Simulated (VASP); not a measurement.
OSZICAR of a VASP run on Sb:

### OSZICAR
```
       N       E                     dE             d eps       ncg     rms          rms(c)
DAV:   1     0.446185953374E+03    0.44619E+03   -0.19296E+04   392   0.849E+02
DAV:   2    -0.130194564452E+02   -0.45921E+03   -0.44581E+03   535   0.176E+02
DAV:   3    -0.625753160579E+02   -0.49556E+02   -0.48702E+02   463   0.630E+01
DAV:   4    -0.647978757851E+02   -0.22226E+01   -0.22038E+01   552   0.147E+01
DAV:   5    -0.648679054235E+02   -0.70030E-01   -0.69919E-01   576   0.308E+00    0.936E+00
DAV:   6    -0.647096548492E+02    0.15825E+00   -0.15110E-01   487   0.128E+00    0.573E+00
DAV:   7    -0.646237846254E+02    0.85870E-01   -0.24613E-01   464   0.162E+00    0.303E-01
DAV:   8    -0.646248170831E+02   -0.10325E-02   -0.15438E-02   511   0.431E-01    0.164E-01
DAV:   9    -0.646247270198E+02    0.90063E-04   -0.28384E-03   520   0.174E-01    0.733E-02
DAV:  10    -0.646245699589E+02    0.15706E-03   -0.11542E-03   478   0.915E-02    0.344E-02
DAV:  11    -0.646246373649E+02   -0.67406E-04   -0.14305E-04   496   0.345E-02    0.171E-02
DAV:  12    -0.646248841328E+02   -0.24677E-03   -0.12617E-04   463   0.283E-02    0.106E-02
DAV:  13    -0.646249431667E+02   -0.59034E-04   -0.30492E-05   376   0.137E-02    0.748E-03
DAV:  14    -0.646250279115E+02   -0.84745E-04   -0.31468E-05   350   0.131E-02    0.405E-03
DAV:  15    -0.646250619644E+02   -0.34053E-04   -0.29060E-06   309   0.526E-03    0.229E-03
DAV:  16    -0.646251259250E+02   -0.63961E-04   -0.54171E-06   325   0.459E-03    0.186E-03
DAV:  17    -0.646251759568E+02   -0.50032E-04   -0.15206E-06   293   0.310E-03    0.176E-03
DAV:  18    -0.646251864749E+02   -0.10518E-04   -0.49886E-07   277   0.154E-03    0.106E-03
DAV:  19    -0.646251946968E+02   -0.82219E-05   -0.32815E-07   277   0.124E-03
   1 F= -.70206146E+02 E0= -.70207152E+02  d E =-.702061E+02
       N       E                     dE             d eps       ncg     rms          rms(c)
DAV:   1    -0.648244723781E+02   -0.19929E+00   -0.46361E+00   417   0.762E+00    0.894E-01
DAV:   2    -0.648451507489E+02   -0.20678E-01   -0.35726E-01   478   0.176E+00    0.241E-01
DAV:   3    -0.648451886153E+02   -0.37866E-04   -0.12595E-02   542   0.395E-01    0.126E-01
DAV:   4    -0.648450188491E+02    0.16977E-03   -0.12239E-03   526   0.109E-01    0.710E-02
DAV:   5    -0.648449021228E+02    0.11673E-03   -0.26707E-04   486   0.523E-02    0.201E-02
DAV:   6    -0.648448950907E+02    0.70321E-05   -0.29039E-05   389   0.182E-02
   2 F= -.70411798E+02 E0= -.70412716E+02  d E =-.205653E+00
       N       E                     dE             d eps       ncg     rms          rms(c)
DAV:   1    -0.648580421303E+02   -0.13140E-01   -0.40384E-01   419   0.223E+00    0.269E-01
DAV:   2    -0.648598432295E+02   -0.18011E-02   -0.31132E-02   469   0.518E-01    0.652E-02
DAV:   3    -0.648598260272E+02    0.17202E-04   -0.10899E-03   549   0.117E-01    0.356E-02
DAV:   4    -0.648597982933E+02    0.27734E-04   -0.10396E-04   509   0.319E-02    0.208E-02
DAV:   5    -0.648597805610E+02    0.17732E-04   -0.23286E-05   325   0.161E-02    0.566E-03
DAV:   6    -0.648597835359E+02   -0.29749E-05   -0.42998E-06   277   0.773E-03
   3 F= -.70422487E+02 E0= -.70423423E+02  d E =-.216341E+00
       N       E                     dE             d eps       ncg     rms          rms(c)
DAV:   1    -0.648593725570E+02    0.40800E-03   -0.30793E-03   396   0.196E-01    0.250E-02
DAV:   2    -0.648593912464E+02   -0.18689E-04   -0.23533E-04   469   0.454E-02    0.623E-03
DAV:   3    -0.648593963345E+02   -0.50881E-05   -0.58636E-06   269   0.101E-02    0.325E-03
DAV:   4    -0.648594008051E+02   -0.44706E-05   -0.23578E-06   277   0.585E-03
   4 F= -.70422474E+02 E0= -.70423408E+02  d E =-.216328E+00
       N       E                     dE             d eps       ncg     rms          rms(c)
DAV:   1    -0.648724283489E+02   -0.13032E-01   -0.92091E-02   396   0.103E+00    0.756E-02
DAV:   2    -0.648729918188E+02   -0.56347E-03   -0.64915E-03   438   0.229E-01    0.281E-02
DAV:   3    -0.648729663928E+02    0.25426E-04   -0.26282E-04   526   0.570E-02    0.181E-02
DAV:   4    -0.648729688720E+02   -0.24791E-05   -0.33967E-05   333   0.188E-02
   5 F= -.70428859E+02 E0= -.70429788E+02  d E =-.638582E-02
       N       E                     dE             d eps       ncg     rms          rms(c)
DAV:   1    -0.649071639450E+02   -0.34198E-01   -0.82558E-01   392   0.308E+00    0.221E-01
DAV:   2    -0.649122562288E+02   -0.50923E-02   -0.58533E-02   446   0.686E-01    0.875E-02
DAV:   3    -0.649120524347E+02    0.20379E-03   -0.23971E-03   518   0.170E-01    0.548E-02
DAV:   4    -0.649120823740E+02   -0.29939E-04   -0.34162E-04   526   0.571E-02    0.332E-02
DAV:   5    -0.649120875000E+02   -0.51259E-05   -0.17707E-05   277   0.166E-02
   6 F= -.70446453E+02 E0= -.70447364E+02  d E =-.239796E-01
       N       E                     dE             d eps       ncg     rms          rms(c)
DAV:   1    -0.649514436544E+02   -0.39361E-01   -0.33020E+00   392   0.615E+00    0.421E-01
DAV:   2    -0.649718835439E+02   -0.20440E-01   -0.23450E-01   445   0.137E+00    0.177E-01
DAV:   3    -0.649710973351E+02    0.78621E-03   -0.95996E-03   518   0.344E-01    0.110E-01
DAV:   4    -0.649712259812E+02   -0.12865E-03   -0.13764E-03   525   0.115E-01    0.663E-02
DAV:   5    -0.649712494832E+02   -0.23502E-04   -0.84190E-05   454   0.340E-02    0.223E-02
DAV:   6    -0.649712561457E+02   -0.66625E-05   -0.19791E-05   293   0.181E-02
   7 F= -.70462690E+02 E0= -.70463562E+02  d E =-.402163E-01
       N       E                     dE             d eps       ncg     rms          rms(c)
DAV:   1    -0.649765212217E+02   -0.52717E-02   -0.13126E+01   392   0.122E+01    0.791E-01
DAV:   2    -0.650592743245E+02   -0.82753E-01   -0.94675E-01   449   0.273E+00    0.372E-01
DAV:   3    -0.650559211725E+02    0.33532E-02   -0.38850E-02   530   0.687E-01    0.236E-01
DAV:   4    -0.650563176777E+02   -0.39651E-03   -0.56023E-03   510   0.229E-01    0.142E-01
DAV:   5    -0.650564202152E+02   -0.10254E-03   -0.38645E-04   484   0.737E-02    0.389E-02
DAV:   6    -0.650564466108E+02   -0.26396E-04   -0.96898E-05   452   0.348E-02    0.147E-02
DAV:   7    -0.650564577935E+02   -0.11183E-04   -0.29644E-05   315   0.171E-02    0.621E-03
DAV:   8    -0.650564647416E+02   -0.69481E-05   -0.68370E-06   234   0.833E-03
   8 F= -.70462662E+02 E0= -.70463521E+02  d E =-.401884E-01
       N       E                     dE             d eps       ncg     rms          rms(c)
DAV:   1    -0.650177678343E+02    0.38690E-01   -0.19242E+00   400   0.467E+00    0.349E-01
DAV:   2    -0.650295334706E+02   -0.11766E-01   -0.13456E-01   449   0.104E+00    0.131E-01
DAV:   3    -0.650291509797E+02    0.38249E-03   -0.56359E-03   530   0.261E-01    0.828E-02
DAV:   4    -0.650292315776E+02   -0.80598E-04   -0.75746E-04   510   0.859E-02    0.513E-02
DAV:   5    -0.650292626103E+02   -0.31033E-04   -0.48565E-05   467   0.250E-02    0.195E-02
DAV:   6    -0.650292740914E+02   -0.11481E-04   -0.15541E-05   234   0.160E-02    0.350E-03
DAV:   7    -0.650292741488E+02   -0.57326E-07   -0.56424E-06   226   0.885E-03
   9 F= -.70467940E+02 E0= -.70468784E+02  d E =-.454669E-01
```

Task: Which electronic solver shows in the log?

Result: It is blocked Davidson (ALGO = Normal, or the opening steps of other solvers). The INCAR had ALGO = Normal.

Task: Can the final energy be trusted as converged?

Result: The run converged. It stopped with EDIFF = 1E-5, NELM = 100, NSW = 70 and EDIFFG = -0.03 after 9 ionic steps (PBE GGA with D3 dispersion (Becke-Johnson damping), plane waves, VASP's PBE PAW potentials (set 64)).

The cell is a thin slab with vacuum, built from Sb (a7) and strained in-plane to fit MoS2. Only the atoms were relaxed, with the cell held fixed, so the energy is that of a strained slab.
